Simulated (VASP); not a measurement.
Calculation: PBEsol GGA, VASP's PBE PAW potentials (set 64) (plane waves; VASP 6.6.1).

Input for VASP

**INCAR**
```
IBRION  =  2
NSW  =  60   # most ionic steps
LASPH  =  .TRUE.   # aspherical one-centre terms
LWAVE  =  .FALSE.
PREC  =  Accurate
LCHARG  =  .FALSE.
EDIFF  =  1E-6   # SCF stop (eV)
ENCUT  =  520
SIGMA  =  0.05   # width (eV)
ALGO  =  Normal   # blocked Davidson
EDIFFG  =  -0.01
SYSTEM  =  SiC
ISIF  =  3   # ions, shape and volume
GGA  =  PS   # PBEsol
ISMEAR  =  0   # Gaussian
NELM  =  100   # most electronic steps
LREAL  =  .FALSE.
```

### POSCAR
```
SiC
1
    0.0000000000     2.1800000000     2.1800000000
    2.1800000000     0.0000000000     2.1800000000
    2.1800000000     2.1800000000     0.0000000000
Si C
1 1
Direct
  0.0000000000   0.0000000000   0.0000000000
  0.2500000000   0.2500000000   0.2500000000
```

### KPOINTS
```
Regular mesh
0
Gamma
9 9 9
```

POTCAR, in this order: Si C (PBE.64 set). Program: vasp_std.

### Question
What will the output report for the number of irreducible k-points (NKPTS), largest plane-wave count, number of space-group operations, FFT grid (NGX, NGY, NGZ)?

### Answer

```json
{
  "number of irreducible k-points (NKPTS)": "35",
  "largest_plane_wave_count": "568",
  "number_of_space_group_operations": "24",
  "FFT grid (NGX, NGY, NGZ)": "24 × 24 × 24"
}
```

The compound is SiC in the zinc blende structure. The relaxation met its stopping criterion at the first ionic step, so the cell stayed at the starting a = 4.36 Å.
